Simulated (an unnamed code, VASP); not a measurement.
# Zn2SeS: VASP beside the unnamed code, part 2 of 2

Wanted: the spread between two codes on one cell, functional and k mesh. Of the first pair: The structure shown is the start of the unnamed-code relaxation below; VASP solves that cell, so the two are compared at the walk's first step.

VASP 6.6.1 and the unnamed code.

So far: Starting point; the unnamed code: relaxation, LDA.

## 3. VASP: single point, LDA, start cell, pair 1

Level of this step: LDA; plane waves and PAW (Zn, S, Se) (VASP).

The same cell, functional (in two slightly different forms), mesh and smearing now go to VASP, with its own data sets.

Lines of VASP's logs that name or quote its potential files are left out.

Input file INCAR:

```
SYSTEM = Zn2SeS
PREC = Accurate
ENCUT = 400
EDIFF = 1E-06
NELM = 120
ISMEAR = -1
SIGMA = 0.02
LREAL = .FALSE.
ALGO = Normal
GGA = PW92
NBANDS = 89
LORBIT = 11
LWAVE = .FALSE.
LCHARG = .FALSE.
ISIF = 2
LASPH = .TRUE.
GGA_COMPAT = .FALSE.
EFERMI = MIDGAP
KPAR = 4
```

Input file POSCAR:

```
Zn2SeS
1.0
    3.8678030000      0.0000000000      0.0000000000
    0.0000000000      3.8678030000      0.0000000000
    0.0000000000      0.0000000000     22.4331600000
Zn S Se
8 4 4
Direct
    0.0000001293      0.0000001293      0.0000000000
    0.5000001293      0.5000001293      0.1188310073
    0.0000001293      0.0000001293      0.2376620146
    0.5000001293      0.5000001293      0.3564930219
    0.0000001293      0.0000001293      0.4753240292
    0.5000001293      0.5000001293      0.6064930219
    0.0000001293      0.0000001293      0.7376620146
    0.5000001293      0.5000001293      0.8688310073
    0.5000001293      0.0000001293      0.0594155259
    0.0000001293      0.5000001293      0.1782465333
    0.5000001293      0.0000001293      0.2970774960
    0.0000001293      0.5000001293      0.4159085033
    0.5000001293      0.0000001293      0.5409085033
    0.0000001293      0.5000001293      0.6720774960
    0.5000001293      0.0000001293      0.8032465332
    0.0000001293      0.5000001293      0.9344155259
```

Input file KPOINTS:

```
Automatic mesh
0
Gamma
6 6 2
0 0 0
```

Potentials, in the order of the species: Zn, S and Se (LDA family, release 64).

Command:

```sh
$ mpirun -np 4 vasp_std
```

Numbers of over 12 decimals in the logs are rounded to 6 here.

Output:

```text
[banner, memory and clock lines left out]
running    4 mpi-ranks, on    1 nodes
 distrk:  each k-point on    1 cores,    4 groups
 distr:  one band on    1 cores,    1 groups

 POSCAR found type information on POSCAR ZnS Se
 POSCAR found :  3 types and      16 ions
|                                                                             |
|               ----> ADVICE to this user running VASP <----                  |
|                                                                             |
|     You enforced a specific xc type in the INCAR file but a different       |
|     [... a line on the potential file left out ...]
|     I HOPE YOU KNOW WHAT YOU ARE DOING!                                     |
|                                                                             |

 LDA part: xc-table for (Slater(with rela. corr.)+PW92), standard interpolation
 POSCAR, INCAR and KPOINTS ok, starting setup
 FFT: planning ... GRIDC
 FFT: planning ... GRID_SOFT
 FFT: planning ... GRID
 WAVECAR not read
 entering main loop
       N       E                     dE             d eps       ncg     rms          rms(c)
DAV:   1     0.114562014790E+04    0.11456E+04   -0.54556E+04  3560   0.161E+03
DAV:   2     0.124416948537E+03   -0.10212E+04   -0.97431E+03  3560   0.408E+02
DAV:   3    -0.538209480603E+02   -0.17824E+03   -0.17279E+03  3956   0.157E+02
DAV:   4    -0.647437262971E+02   -0.10923E+02   -0.10844E+02  4150   0.394E+01
DAV:   5    -0.649485344465E+02   -0.20481E+00   -0.20437E+00  4000   0.540E+00    0.170E+01
DAV:   6    -0.620444645768E+02    0.29041E+01   -0.63078E+00  5110   0.393E+01    0.127E+01
DAV:   7    -0.621385623771E+02   -0.94098E-01   -0.74989E+00  3989   0.799E+00    0.388E+00
DAV:   8    -0.620006233529E+02    0.13794E+00   -0.43944E-01  4328   0.417E+00    0.131E+00
DAV:   9    -0.619868587611E+02    0.13765E-01   -0.16777E-01  4534   0.235E+00    0.446E-01
DAV:  10    -0.619867124565E+02    0.14630E-03   -0.65557E-03  4304   0.982E-01    0.297E-01
DAV:  11    -0.619867745288E+02   -0.62072E-04   -0.12105E-03  5191   0.293E-01    0.182E-01
DAV:  12    -0.619868234380E+02   -0.48909E-04   -0.25022E-04  4560   0.115E-01    0.647E-02
DAV:  13    -0.619868169668E+02    0.64712E-05   -0.80398E-05  4392   0.913E-02    0.225E-02
DAV:  14    -0.619868164808E+02    0.48592E-06   -0.81187E-06  4264   0.271E-02
   1 F= -.61986816E+02 E0= -.61986816E+02  d E =-.390696E-15
```

Hardware: 4 MPI ranks of Intel Xeon 6975P-C (Granite Rapids), shared host.

Parts of OUTCAR (step 3):

```text
ion  position               nearest neighbor table
   1  0.000  0.000  0.000-   9 2.35   9 2.35  16 2.43  16 2.43
   2  0.500  0.500  0.119-   9 2.35   9 2.35  10 2.35  10 2.35
   3  0.000  0.000  0.238-  10 2.35  10 2.35  11 2.35  11 2.35
   4  0.500  0.500  0.356-  12 2.35  12 2.35  11 2.35  11 2.35
   5  0.000  0.000  0.475-  12 2.35  12 2.35  13 2.43  13 2.43
   6  0.500  0.500  0.606-  14 2.43  14 2.43  13 2.43  13 2.43
   7  0.000  0.000  0.738-  14 2.43  14 2.43  15 2.43  15 2.43
   8  0.500  0.500  0.869-  15 2.43  15 2.43  16 2.43  16 2.43
   9  0.500  0.000  0.059-   2 2.35   2 2.35   1 2.35   1 2.35
  10  0.000  0.500  0.178-   3 2.35   3 2.35   2 2.35   2 2.35
  11  0.500  0.000  0.297-   3 2.35   3 2.35   4 2.35   4 2.35
  12  0.000  0.500  0.416-   4 2.35   4 2.35   5 2.35   5 2.35
  13  0.500  0.000  0.541-   5 2.43   5 2.43   6 2.43   6 2.43
  14  0.000  0.500  0.672-   6 2.43   6 2.43   7 2.43   7 2.43
  15  0.500  0.000  0.803-   8 2.43   8 2.43   7 2.43   7 2.43
  16  0.000  0.500  0.934-   1 2.43   1 2.43   8 2.43   8 2.43

  LATTYP: Found a simple tetragonal cell.
 ALAT       =     3.8678030000
 C/A-ratio  =     5.7999748177

 Subroutine GETGRP returns: Found  8 space group operations
 (whereof  4 operations were pure point group operations)

The static configuration has the point symmetry C_2v.
 The point group associated with its full space group is D_2d.

 Found     20 irreducible k-points:

   k-points           NKPTS =     20   k-points in BZ     NKDIM =     20   number of bands    NBANDS=     89

   dimension x,y,z NGX =    28 NGY =   28 NGZ =  150
   dimension x,y,z NGXF=    56 NGYF=   56 NGZF=  300

   ENCUT  =  400.0 eV  29.40 Ry    5.42 a.u.   6.31  6.31 36.58*2*pi/ulx,y,z

   NELECT =     144.0000    total number of electrons

 k-points in reciprocal lattice and weights: Automatic mesh
   0.00000000  0.00000000  0.00000000       0.014
   0.16666667  0.00000000  0.00000000       0.056
   0.33333333  0.00000000  0.00000000       0.056
   0.50000000  0.00000000  0.00000000       0.028
   0.16666667  0.16666667  0.00000000       0.056
   0.33333333  0.16666667  0.00000000       0.111
   0.50000000  0.16666667  0.00000000       0.056
   0.33333333  0.33333333  0.00000000       0.056
   0.50000000  0.33333333  0.00000000       0.056
[...]
0.50000000  0.33333333  0.50000000       0.056
   0.50000000  0.50000000  0.50000000       0.014

 average (electrostatic) potential at core
       1 -37.7873       2 -37.8062       3 -37.8041       4 -37.8062       5 -37.7872
       6 -37.7629       7 -37.7650       8 -37.7629       9 -89.5541      10 -89.5398
      11 -89.5398      12 -89.5541      13 -61.7004      14 -61.7150      15 -61.7149
      16 -61.7004

 E-fermi :   2.6484

 k-point     1 :       0.0000    0.0000    0.0000
  band No.  band energies     occupation
    ...
     68       1.5228      2.00000
     69       1.5228      2.00000
     70       1.7253      2.00000
     71       1.9893      2.00000
     72       1.9893      2.00000
     73       3.3076      0.00000
     74       4.6322      0.00000
     75       4.6548      0.00000
     76       4.8339      0.00000
     77       5.1179      0.00000
    ...

 k-point     2 :       0.1667    0.0000    0.0000
  band No.  band energies     occupation
    ...
     68       1.2922      2.00000
     69       1.4424      2.00000
     70       1.4704      2.00000
     71       1.5305      2.00000
     72       1.9382      2.00000
     73       4.4309      0.00000
     74       4.7462      0.00000
     75       4.7645      0.00000
     76       5.2518      0.00000
     77       5.5240      0.00000
    ...

 k-point     3 :       0.3333    0.0000    0.0000
  band No.  band energies     occupation
    ...
     68       0.9413      2.00000
     69       0.9424      2.00000
     70       1.1997      2.00000
     71       1.4946      2.00000
     72       1.7389      2.00000
     73       4.7850      0.00000
     74       4.8081      0.00000
     75       5.0281      0.00000
     76       5.0427      0.00000
     77       5.5895      0.00000
    ...

  Total       -6.0803918     -6.0803918     -8.6000772      0.0000000      0.0000000      0.0000000
  in kB      -29.0283933    -29.0283933    -41.0576213      0.0000000      0.0000000      0.0000000
  external PRESSURE =     -33.0381360 kB  Pullay stress =       0.0000000 kB

  energy-cutoff  :      400.00
  volume of cell :      335.60
      direct lattice vectors                 reciprocal lattice vectors
     3.867803000  0.000000000  0.000000000     0.258544709  0.000000000  0.000000000
     0.000000000  3.867803000  0.000000000     0.000000000  0.258544709  0.000000000
     0.000000000  0.000000000 22.433160000     0.000000000  0.000000000  0.044576867

 POSITION                                       TOTAL-FORCE (eV/Angst)
 -----------------------------------------------------------------------------------
      0.00000      0.00000      0.00000         0.000000      0.000000      0.057297
      1.93390      1.93390      2.66575         0.000000      0.000000      0.012116
      0.00000      0.00000      5.33151         0.000000      0.000000      0.000000
      1.93390      1.93390      7.99726         0.000000      0.000000     -0.012116
      0.00000      0.00000     10.66302         0.000000      0.000000     -0.057297
      1.93390      1.93390     13.60555         0.000000      0.000000     -0.013029
      0.00000      0.00000     16.54809         0.000000      0.000000      0.000000
      1.93390      1.93390     19.49062         0.000000      0.000000      0.013029
      1.93390      0.00000      1.33288         0.000000      0.000000      0.006077
      0.00000      1.93390      3.99863         0.000000      0.000000      0.000428
      1.93390      0.00000      6.66439         0.000000      0.000000     -0.000428
      0.00000      1.93390      9.33014         0.000000      0.000000     -0.006077
      1.93390      0.00000     12.13429         0.000000      0.000000      0.005637
      0.00000      1.93390     15.07682         0.000000      0.000000     -0.000827
      1.93390      0.00000     18.01936         0.000000      0.000000      0.000827
      0.00000      1.93390     20.96189         0.000000      0.000000     -0.005637
 -----------------------------------------------------------------------------------
    total drift:                               -0.002545     -0.002080      0.001900

  FREE ENERGIE OF THE ION-ELECTRON SYSTEM (eV)
  ---------------------------------------------------
  free  energy   TOTEN  =       -61.9868164808 eV

  energy  without entropy=      -61.9868164808  energy(sigma->0) =      -61.98681648

 total charge
# of ion       s       p       d       tot
------------------------------------------
    1        0.542   0.477   9.791  10.810
    2        0.531   0.477   9.795  10.804
    3        0.531   0.477   9.795  10.804
    4        0.531   0.477   9.795  10.804
    5        0.542   0.477   9.791  10.810
    6        0.552   0.477   9.786  10.816
    7        0.553   0.477   9.786  10.816
    8        0.552   0.477   9.786  10.816
    9        1.316   2.403   0.000   3.719
   10        1.315   2.405   0.000   3.721
   11        1.315   2.405   0.000   3.721
   12        1.316   2.403   0.000   3.719
   13        1.441   2.433   0.032   3.906
   14        1.441   2.430   0.033   3.904
   15        1.441   2.430   0.033   3.904
   16        1.441   2.433   0.032   3.906
--------------------------------------------------
tot         15.359  23.162  78.457 116.978

[... 3 further parts left out ...]
```

The run ends at a pressure of -3.30 GPa, with forces up to 0.057 eV/Å.

## 4. Comparison

Known differences besides the potentials themselves: the data sets hold 184 valence electrons in the unnamed code (on its default PAW (the set named soft_2) files) and 144 in VASP; the cutoff is 420 eV in the unnamed code and 400 eV in VASP; VASP's log shows a relativistic correction to its local exchange, the unnamed code's none. Total energies have different zeros and are not compared.

The largest component of a force difference here is 10 meV/Å.

## 5. The unnamed code: relaxation, LDA

This run makes the geometry at which the two programs are then compared. The cell compared in this pair holds 321.99 Å³, against 335.60 Å³ for the pair before.

The structure compared here is the end of the unnamed-code relaxation.

This is the run of step 2 again, met here at its other cell.

## 6. VASP: single point, LDA, cell relaxed in part, pair 2

The same cell, functional (in two slightly different forms), mesh and smearing now go to VASP, with its own data sets.

INCAR: that of step 3 with these lines changed.

```diff
@@ -2,3 +2,3 @@
 PREC = Accurate
-ENCUT = 400
+ENCUT = 500
 EDIFF = 1E-06
```

Input file POSCAR:

```
Zn2SeS
1.0
    3.8678033824      0.0000000000      0.0000000000
    0.0000000000      3.8678033824      0.0000000000
    0.0000000000      0.0000000000     21.5234895441
Zn S Se
8 4 4
Direct
    0.0000000000      0.0000000000      0.0015577409
    0.5000000000      0.5000000000      0.1196969571
    0.0000000000      0.0000000000      0.2376620147
    0.5000000000      0.5000000000      0.3556270722
    0.0000000000      0.0000000000      0.4737662884
    0.5000000000      0.5000000000      0.6056640821
    0.0000000000      0.0000000000      0.7376620146
    0.5000000000      0.5000000000      0.8696599472
    0.5000000000      0.0000000000      0.0605983043
    0.0000000000      0.5000000000      0.1786725294
    0.5000000000      0.0000000000      0.2966514999
    0.0000000000      0.5000000000      0.4147257250
    0.5000000000      0.0000000000      0.5397965207
    0.0000000000      0.5000000000      0.6716669332
    0.5000000000      0.0000000000      0.8036570960
    0.0000000000      0.5000000000      0.9355275086
```

KPOINTS is that of step 3.

Command:

```sh
$ mpirun -np 4 vasp_std
```

Output:

```text
[banner, memory and clock lines left out]
running    4 mpi-ranks, on    1 nodes
[...]
[... a notice as in an earlier step ...]

 LDA part: xc-table for (Slater(with rela. corr.)+PW92), standard interpolation
 POSCAR, INCAR and KPOINTS ok, starting setup
[...]
entering main loop
       N       E                     dE             d eps       ncg     rms          rms(c)
DAV:   1     0.129243826718E+04    0.12924E+04   -0.62195E+04  3560   0.189E+03
DAV:   2     0.158229006462E+03   -0.11342E+04   -0.10823E+04  3560   0.471E+02
DAV:   3    -0.505176510970E+02   -0.20875E+03   -0.20109E+03  3903   0.176E+02
DAV:   4    -0.648751219973E+02   -0.14357E+02   -0.14243E+02  4127   0.464E+01
[...]
DAV:  13    -0.621494610220E+02    0.88856E-05   -0.21313E-04  4488   0.178E-01    0.354E-02
DAV:  14    -0.621494623481E+02   -0.13262E-05   -0.27142E-05  4056   0.332E-02    0.257E-02
DAV:  15    -0.621494626858E+02   -0.33768E-06   -0.14394E-06  2120   0.755E-03
   1 F= -.62149463E+02 E0= -.62149463E+02  d E =-.279780E-18
```

From OUTCAR (step 6):

```text
  Total       -0.7586990     -0.7586990      0.3399552      0.0000000      0.0000000      0.0000000
  in kB       -3.7751883     -3.7751883      1.6915734      0.0000000      0.0000000      0.0000000
  external PRESSURE =      -1.9529344 kB  Pullay stress =       0.0000000 kB

 POSITION                                       TOTAL-FORCE (eV/Angst)
 -----------------------------------------------------------------------------------
      0.00000      0.00000      0.03353         0.000000      0.000000      0.012421
      1.93390      1.93390      2.57630         0.000000      0.000000      0.000704
      0.00000      0.00000      5.11532         0.000000      0.000000      0.000000
      1.93390      1.93390      7.65434         0.000000      0.000000     -0.000704
      0.00000      0.00000     10.19710         0.000000      0.000000     -0.012421
      1.93390      1.93390     13.03600         0.000000      0.000000     -0.000431
      0.00000      0.00000     15.87706         0.000000      0.000000      0.000000
      1.93390      1.93390     18.71812         0.000000      0.000000      0.000431
      1.93390      0.00000      1.30429         0.000000      0.000000      0.000923
      0.00000      1.93390      3.84566         0.000000      0.000000     -0.000414
      1.93390      0.00000      6.38498         0.000000      0.000000      0.000414
      0.00000      1.93390      8.92634         0.000000      0.000000     -0.000923
      1.93390      0.00000     11.61830         0.000000      0.000000     -0.000739
      0.00000      1.93390     14.45662         0.000000      0.000000      0.000626
      1.93390      0.00000     17.29751         0.000000      0.000000     -0.000626
      0.00000      1.93390     20.13582         0.000000      0.000000      0.000739
 -----------------------------------------------------------------------------------
    total drift:                                0.000000      0.000000      0.000010

  FREE ENERGIE OF THE ION-ELECTRON SYSTEM (eV)
  ---------------------------------------------------
  free  energy   TOTEN  =       -62.1494626858 eV

  energy  without entropy=      -62.1494626858  energy(sigma->0) =      -62.14946269

[... 1 part as in an earlier step ...]

[... 2 further parts left out ...]
[key lines of the parts left out:]
E-fermi :   3.1009
```

The run ends at a pressure of -0.20 GPa, with forces up to 0.012 eV/Å.

## 7. Side by side

What differs besides the data sets and the points named for the pairs above, as far as they apply: the data sets hold 184 valence electrons in the unnamed code (on its default PAW (the set named soft_2) files) and 144 in VASP; the cutoff is 420 eV in the unnamed code and 500 eV in VASP; the unnamed code's pressure holds a Pulay correction, VASP's none. Total energies have different zeros and are not compared.

The two programs side by side:

```csv
quantity,unnamed code,VASP,difference
pressure (GPa),-0.37,-0.20,-0.17
gap on the k mesh (eV),1.519,1.556,-0.036
```

The largest component of a force difference here is 11 meV/Å. A gap on the mesh is an upper bound, since the band edges may lie between its points.

## 8. Outcome

| Item | Value |
| --- | --- |
| r.m.s. force difference (single point, LDA, start cell, pair 1) | 2.1 meV/Å |
| difference in gap on the k mesh (single point, LDA, cell relaxed in part, pair 2) | -0.036 eV |

The difference in gap on the k mesh is -0.036 eV (single point, LDA, cell relaxed in part, pair 2), within the 0.08 eV picked in this series as the mark of a large difference. The data sets hold unlike numbers of valence electrons (184 in the unnamed code and 144 in VASP), so part of the differences may come from the potentials. How closely two codes agree says nothing of how well the functional describes the real material.

[Lines on the potential files, build, host, timing and source positions are cut from VASP's logs without a mark.]

[Logs are printed without paths, hosts, clocks, repeated set-up lines and the standing remarks that a program may print on its own settings, such as how far it seeks lower states.]

[Hosts, paths, dates, database ids (printed as entryN), source tags and the programs' standing remarks are cut or masked in the printed files.]

[VASP runs that did not converge can be left out without a line of their own.]
